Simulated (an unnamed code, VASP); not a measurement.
## ZrSeS (1T-ZrSSe 4 layers, AA) in two plane-wave programs

Wanted: the spread between two codes on one cell, functional and k mesh. The cell is taken from a series of runs on this material, whose earlier steps may have relaxed, scaled, displaced or heated it; both programs get it as it stands.

Method: plane waves, with VASP 6.6.1 beside it; PBE with D3(BJ), in the unnamed code.

**1. Starting point**

The cell holds 12 atoms: 4 Se, 4 Zr and 4 S. Its edges and angles: a = 3.690 Å, b = 3.690 Å, c = 38.741 Å, α = 90.0°, β = 90.0°, γ = 120.0°. Vacuum lies along c.

As a file:

```cif
data_structure
_symmetry_space_group_name_H-M 'P 1'
_symmetry_Int_Tables_number 1
_cell_length_a 3.6895
_cell_length_b 3.6895
_cell_length_c 38.7411
_cell_angle_alpha 90.000
_cell_angle_beta 90.000
_cell_angle_gamma 120.000
_cell_volume 456.72
loop_
_atom_site_label
_atom_site_type_symbol
_atom_site_fract_x
_atom_site_fract_y
_atom_site_fract_z
_atom_site_occupancy
Se1 Se 0.66667 0.33333 0.23231 1
Se2 Se 0.66667 0.33333 0.38467 1
Se3 Se 0.66667 0.33333 0.53665 1
Se4 Se 0.66667 0.33333 0.68883 1
Zr5 Zr 0.00000 0.00000 0.27494 1
Zr6 Zr 0.00000 0.00000 0.42715 1
Zr7 Zr 0.00000 0.00000 0.57913 1
Zr8 Zr 0.00000 0.00000 0.73135 1
S9 S 0.33333 0.66667 0.31121 1
S10 S 0.33333 0.66667 0.46343 1
S11 S 0.33333 0.66667 0.61541 1
S12 S 0.33333 0.66667 0.76769 1
```

**2. The unnamed code: single point, PBE with D3(BJ)**

The unnamed code runs on its PAW soft_1 files.

A single point takes one fixed geometry, so differences don't come from the geometry; what else differs is listed under the comparison.

Contents of input.yaml:

```yaml
crystal:
  lattice:
    - [3.6895350999, 0.0, 0.0]
    - [-1.84476755, 3.1952311247, 0.0]
    - [0.0, 0.0, 38.7410570441]
  atoms:
    - { symbol: Se, position: [0.6666666667, 0.3333333333, 0.2323116788] }
    - { symbol: Zr, position: [0.0, 0.0, 0.2749421357] }
    - { symbol: S, position: [0.3333333333, 0.6666666667, 0.3112095316] }
    - { symbol: Se, position: [0.6666666667, 0.3333333333, 0.3846724259] }
    - { symbol: Zr, position: [0.0, 0.0, 0.4271538095] }
    - { symbol: S, position: [0.3333333333, 0.6666666667, 0.4634324572] }
    - { symbol: Se, position: [0.6666666667, 0.3333333333, 0.536651049] }
    - { symbol: Zr, position: [0.0, 0.0, 0.5791281567] }
    - { symbol: S, position: [0.3333333333, 0.6666666667, 0.6154091632] }
    - { symbol: Se, position: [0.6666666667, 0.3333333333, 0.688831] }
    - { symbol: Zr, position: [0.0, 0.0, 0.7313521044] }
    - { symbol: S, position: [0.3333333333, 0.6666666667, 0.7676883212] }
kpoints:
  mp_grid: { grid: [12, 12, 1] }
  band_path:
    path: [[0, 0, 0], [0.5, 0, 0], [0.33333333, 0.33333333, 0], [0, 0, 0]]
    npoints: 16
hamiltonian:
  xc: pbe
  dispersion: d3bj
  pseudopotentials: { kind: paw, paw: { folder: soft_1 } }
scf:
  occupations: { method: fermi_dirac, width: 0.02585 }
  convergence: { dr2_threshold: 1.0e-10 }
efield:
  axis: 3
  dipole_correction: true
  ramp_position: 0.97
  ramp_width: 0.06
  amplitude: 0
output:
  dos: { projected: true, e_range: [-6, 5] }
  write_potential: true
  write_density: true
  volumetric_format: npy
  elf: true
```

Run with:

```bash
> dft run input.yaml --threads 4 --pin off --max-ram 8192MiB --backend cpu --events-out ev --progress --plain --runs-dir out
```

Numbers of over 12 decimals in the logs are rounded to 6 here.

The log of the run:

```text
Engine: dft, aarch64-unknown-linux-gnu
Pseudopotentials: kind: paw
Pseudopotential: Se, paw, valence charge 16, recommended cutoff 420 eV (normal), soft_1/Se.paw
Pseudopotential: Zr, paw, valence charge 12, recommended cutoff 420 eV (normal), soft_1/Zr.paw
Pseudopotential: S, paw, valence charge 6, recommended cutoff 420 eV (normal), soft_1/S.paw
Functional definition: PBE
  parameter kappa = 0.804
  parameter beta = 0.066725
  exchange = pbe_x(kappa = kappa, mu = beta*pi^2/3)
  correlation = pbe_c(beta = beta)
Crystal: 12 atoms, lattice volume = 456.715 Å³
Basis set: ecut = 420 eV, 8949 PW (Γ)
Bands: 82, of which v1, the nominal top of the filled ones, is band 68 counted from 1 (67 counted from 0)
Symmetry: 6 space group operations
Space group: P3m1 (ITA 156), of the structure as read, at distance tolerance 7.7e-5 Å
k-points: 19 of 144 (time reversal used)
Non-local potential: Se, projectors of the file, l = 0: 2, l = 1: 2, l = 2: 3, l = 3: 1
Non-local potential: Zr, projectors of the file, l = 0: 3, l = 1: 2, l = 2: 2, l = 3: 1
Non-local potential: S, projectors of the file, l = 0: 2, l = 1: 2, l = 2: 1
PAW form: soft (Blöchl's): semilocal exchange-correlation on the pseudo side does not see the compensation charge
PAW one-centre angular grid: Se, 590 points (default); XC on 64 Gauss nodes
PAW one-centre angular grid: Zr, 590 points (default); XC on 64 Gauss nodes
PAW one-centre angular grid: S, 110 points (default); XC on 64 Gauss nodes
Initial density: superposition of atomic densities (neutral atoms: chi_scale 0, normalization atom)
Initial wavefunctions: pseudopotential atomic-orbital guess
Functional: x = pbe(κ = 0.804, μ = 0.219515), c = pbe(β = 0.066725)
SCF iter   1: F=—  HF=-42243.968515 eV  |F-HF|=—  |Δ(HF+E_count)|=         —  Δρ=3.47e-2  dr2=8.45e0  ethr=3.10e-3  p=0.000 e·Å  D=1.97e-6 V/Å  ΔV_dip=-0.00 eV  dr2_dipole=4.90e-3  V_vac-E_F(+/−)=6.77/6.77 eV  ⟨swp⟩=7.7  Hψ=6981  notcnv=0  defer=14
efield: sawtooth ramp at fractional position 0.9700 (set: `efield.ramp_position`, or a place that a band, a saddle search or an elastic batch's reference lends), width 0.0600; the density the first Hamiltonian is built on has a dipole p = 0.000 e·Å; the dipole correction subtracts the counter field D = 1.97e-6 V/Å, which shifts the + side's vacuum level by -0.00 eV against the − side's; the planar-averaged density in the ramp window peaks in size at 5.2e-6 e/Å³
preconditioner: auto → Resta (q_TF=auto, 2.229 Å⁻¹)  ε∞=4.0  [insulator: Δε(μ)=1.083 eV  Ē_g=8.046 eV  σ=0.026 eV  W_gap=1.00  n_scr=104 (ndim 8)  ℏωp=13.9 eV  f_vac=0.384  D(μ)=0.00/eV (n_scr^D=0)  ε∞_Penn≈4.0  vacuum switching on, ρ_ref=4.7e-3 e/Å³]
SCF iter   2: F=—  HF=-42241.803827 eV  |F-HF|=—  |Δ(HF+E_count)|=    2.16e0  Δρ=1.47e-2  dr2=1.40e0  ethr=3.10e-3  p=-0.020 e·Å  D=-7.75e-3 V/Å  ΔV_dip=0.30 eV  dr2_dipole=4.14e-3  V_vac-E_F(+/−)=6.58/6.28 eV  ⟨swp⟩=3.1  Hψ=2657  notcnv=0  defer=138
SCF iter   3: F=—  HF=-42241.589866 eV  |F-HF|=—  |Δ(HF+E_count)|=   2.14e-1  Δρ=6.65e-3  dr2=2.04e-1  ethr=1.03e-3  p=0.008 e·Å  D=3.14e-3 V/Å  ΔV_dip=-0.12 eV  dr2_dipole=5.95e-4  V_vac-E_F(+/−)=5.86/5.98 eV  ⟨swp⟩=2.1  Hψ=2027  notcnv=0  defer=138
SCF iter   4: F=—  HF=-42241.586891 eV  |F-HF|=—  |Δ(HF+E_count)|=   2.98e-3  Δρ=2.06e-3  dr2=2.11e-2  ethr=1.50e-4  p=0.002 e·Å  D=8.79e-4 V/Å  ΔV_dip=-0.03 eV  dr2_dipole=1.04e-5  V_vac-E_F(+/−)=5.71/5.75 eV  ⟨swp⟩=2.6  Hψ=2302  notcnv=0  defer=135
SCF iter   5: F=—  HF=-42241.593659 eV  |F-HF|=—  |Δ(HF+E_count)|=   6.77e-3  Δρ=7.14e-4  dr2=1.64e-2  ethr=1.55e-5  p=-0.001 e·Å  D=-5.69e-4 V/Å  ΔV_dip=0.02 eV  dr2_dipole=4.55e-4  V_vac-E_F(+/−)=5.54/5.52 eV  ⟨swp⟩=2.3  Hψ=2308  notcnv=0  defer=135
SCF iter   6: F=—  HF=-42241.592267 eV  |F-HF|=—  |Δ(HF+E_count)|=   1.39e-3  Δρ=3.34e-4  dr2=9.01e-4  ethr=1.21e-5  p=0.003 e·Å  D=1.21e-3 V/Å  ΔV_dip=-0.05 eV  dr2_dipole=1.71e-5  V_vac-E_F(+/−)=5.55/5.60 eV  ⟨swp⟩=2.4  Hψ=1939  notcnv=0  defer=119
SCF iter   7: F=—  HF=-42241.592629 eV  |F-HF|=—  |Δ(HF+E_count)|=   3.62e-4  Δρ=1.34e-4  dr2=2.71e-4  ethr=6.62e-7  p=0.002 e·Å  D=7.10e-4 V/Å  ΔV_dip=-0.03 eV  dr2_dipole=2.41e-6  V_vac-E_F(+/−)=5.52/5.55 eV  ⟨swp⟩=2.9  Hψ=2603  notcnv=0  defer=115
SCF iter   8: F=—  HF=-42241.592623 eV  |F-HF|=—  |Δ(HF+E_count)|=   6.33e-6  Δρ=7.14e-5  dr2=1.05e-4  ethr=1.99e-7  p=0.002 e·Å  D=7.63e-4 V/Å  ΔV_dip=-0.03 eV  dr2_dipole=1.06e-6  V_vac-E_F(+/−)=5.51/5.54 eV  ⟨swp⟩=2.0  Hψ=1891  notcnv=0  defer=115
SCF iter   9: F=—  HF=-42241.592615 eV  |F-HF|=—  |Δ(HF+E_count)|=   8.05e-6  Δρ=2.04e-5  dr2=3.76e-6  ethr=7.69e-8  p=0.002 e·Å  D=8.68e-4 V/Å  ΔV_dip=-0.03 eV  dr2_dipole=9.36e-9  V_vac-E_F(+/−)=5.51/5.54 eV  ⟨swp⟩=2.0  Hψ=1883  notcnv=0  defer=115
SCF iter  10: F=—  HF=-42241.592696 eV  |F-HF|=—  |Δ(HF+E_count)|=   8.11e-5  Δρ=1.00e-5  dr2=8.80e-7  ethr=2.77e-9  p=0.002 e·Å  D=8.49e-4 V/Å  ΔV_dip=-0.03 eV  dr2_dipole=7.36e-10  V_vac-E_F(+/−)=5.50/5.54 eV  ⟨swp⟩=2.3  Hψ=2320  notcnv=0  defer=115
SCF iter  11: F=—  HF=-42241.592696 eV  |F-HF|=—  |Δ(HF+E_count)|=   3.44e-7  Δρ=3.91e-6  dr2=2.29e-7  ethr=6.47e-10  p=0.002 e·Å  D=8.42e-4 V/Å  ΔV_dip=-0.03 eV  dr2_dipole=2.32e-9  V_vac-E_F(+/−)=5.50/5.54 eV  ⟨swp⟩=2.0  Hψ=1965  notcnv=0  defer=115
SCF iter  12: F=—  HF=-42241.592696 eV  |F-HF|=—  |Δ(HF+E_count)|=   1.51e-8  Δρ=1.53e-6  dr2=5.80e-8  ethr=1.68e-10  p=0.002 e·Å  D=8.48e-4 V/Å  ΔV_dip=-0.03 eV  dr2_dipole=7.18e-10  V_vac-E_F(+/−)=5.50/5.54 eV  ⟨swp⟩=2.1  Hψ=2625  notcnv=0  defer=115
SCF iter  13: F=—  HF=-42241.592696 eV  |F-HF|=—  |Δ(HF+E_count)|=  7.20e-10  Δρ=6.81e-7  dr2=6.62e-9  ethr=4.26e-11  p=0.002 e·Å  D=8.46e-4 V/Å  ΔV_dip=-0.03 eV  dr2_dipole=1.64e-11  V_vac-E_F(+/−)=5.50/5.54 eV  ⟨swp⟩=2.3  Hψ=1837  notcnv=0  defer=115
SCF iter  14: F=—  HF=-42241.592696 eV  |F-HF|=—  |Δ(HF+E_count)|=   1.56e-9  Δρ=3.55e-7  dr2=6.40e-10  ethr=4.87e-12  p=0.002 e·Å  D=8.46e-4 V/Å  ΔV_dip=-0.03 eV  dr2_dipole=4.14e-12  V_vac-E_F(+/−)=5.50/5.54 eV  ⟨swp⟩=2.5  Hψ=1979  notcnv=0  defer=115
SCF iter  15: F=—  HF=-42241.592696 eV  |F-HF|=—  |Δ(HF+E_count)|=  9.17e-10  Δρ=1.15e-7  dr2=2.74e-10  ethr=1.00e-12  p=0.002 e·Å  D=8.45e-4 V/Å  ΔV_dip=-0.03 eV  dr2_dipole=1.29e-10  V_vac-E_F(+/−)=5.50/5.54 eV  ⟨swp⟩=2.0  Hψ=2032  notcnv=0  defer=115
SCF iter  16: F=-42241.592696 eV  HF=-42241.592696 eV  |F-HF|=1.38e-10  |Δ(HF+E_count)|=  1.02e-10  Δρ=4.49e-8  dr2=4.64e-11  ethr=1.00e-12  p=0.002 e·Å  D=8.46e-4 V/Å  ΔV_dip=-0.03 eV  dr2_dipole=1.65e-11  V_vac-E_F(+/−)=5.50/5.54 eV  ⟨swp⟩=12.2  Hψ=5534  notcnv=0
SCF 1 converged in 16 iterations: F = -42241.592696 eV  dr2 = 4.64e-11
  greatest PAW one-centre occupation: 1.000 electrons in one spin orbital (limit 2), on the Se atom at site 6 (counted from 0), in its partial waves of l = 2
NSCF: frozen V_eff on 49 k-points
efield: sawtooth ramp at fractional position 0.9700 (kept from the solve that this one continues, or follows in the run), width 0.0600; the density the first Hamiltonian is built on has a dipole p = 0.002 e·Å; the dipole correction subtracts the counter field D = 8.46e-4 V/Å, which shifts the + side's vacuum level by -0.03 eV against the − side's; the planar-averaged density in the ramp window peaks in size at 5.3e-6 e/Å³
WARN: The output density's exchange-correlation potential varies sharply where the density is thin. Do not read a vacuum level from v_tot or v_xc, or from such a field of the output density. On a cell that repeats whose density bears no net charge and no dipole along the vacuum's axis use v_es (v_loc + v_h of the components); under efield.dipole_correction with no amplitude use v_es + v_field, which holds any externa [...]
SCF converged after 16 iterations
Free energy (F): -42241.592696 eV
Harris-Foulkes:  -42241.592696 eV  (|F-HF|=1.38e-10)
Internal energy: -42241.592693 eV  (E = F + TS)
E sigma→0 (E₀):  -42241.592695 eV
Entropy (-TS):   -0.000003 eV (-0.000 meV/atom)
Fermi energy:    3.185715 eV
Dipole field:    D = 0.000842 V/Å  (p = 0.002126 e·Å, saw-weighted, corrected)
Work function:   Φ+ = 5.5037 eV   Φ− = 5.5363 eV
Levels:          The Fermi level and band energies are counted from a zero that moves with the ramp; work functions are not
--- Per-component energies (eV) ---
  E_band       = -2835.299577
  E_kinetic    = 2131.314992
  E_local      = -162565.594250  (includes V_loc(G=0)·N_el)
  E_nonlocal   = -988.621956
  E_hartree    = 80591.128337
  E_xc         = -1319.600707
  E_vxc        = -1429.397560  (∫ρ·V_xc dr)
  E_paw        = -22807.543059  (= ΣΔE_a)
  E_vpaw       = -1165.303481  (= ΣTr[D̂ρ^β])
  E_aug_tail   = -0.001581  (compensation charges beyond the density's cutoff)
  E_efield     = 0.000001  (sawtooth field / dipole correction)
  E_vefield    = 0.046444  (∫n·V_field dr)
  E_ewald      = 62721.537744
  E_disp       = -4.212214  (pairwise vdW)
  E_smearing   = -0.000003  (= −TS)
  E_closure    = -0.000000  (closes the sum)
  Σ components = -42241.592696   (vs F -42241.592696, Δ=0.00e0)
--- Band table (eV; the first three rows and the last of 19) ---
  k-point 0: bands = [... 64 lower, 2.9179, 2.9179, 2.9627, 2.9627, 4.1323, 4.1323, 4.1501, 4.1501, ... 10 higher]
  k-point 1: bands = [... 64 lower, 2.6033, 2.6839, 2.7332, 2.7342, 4.1972, 4.2204, 4.2383, 4.2541, ... 10 higher]
  k-point 2: bands = [... 64 lower, 2.2986, 2.3523, 2.3531, 2.6235, 4.1071, 4.1162, 4.1269, 4.1433, ... 10 higher]
  k-point 18: bands = [... 64 lower, 0.8700, 0.9020, 1.0115, 1.1675, 4.9216, 4.9425, 4.9596, 4.9749, ... 10 higher]
```

It took 68 s on 4 threads of Arm Neoverse V1, shared host; peak memory 1.8 GiB.

Reading the cycles: dr2 is the Hartree energy of the density residual (eV), the measure of convergence; HF is the Harris–Foulkes estimate of the energy, which meets the free energy F at convergence.

(Continued in part 2 of 2.)

[Lines on the potential files, build, host, timing and source positions are cut from VASP's logs without a mark.]

[Logs are printed without paths, hosts, clocks, repeated set-up lines and the standing remarks that a program may print on its own settings, such as how far it seeks lower states.]

[Hosts, paths, dates, database ids (printed as entryN), source tags and the programs' standing remarks are cut or masked in the printed files.]

[VASP runs that did not converge can be left out without a line of their own.]
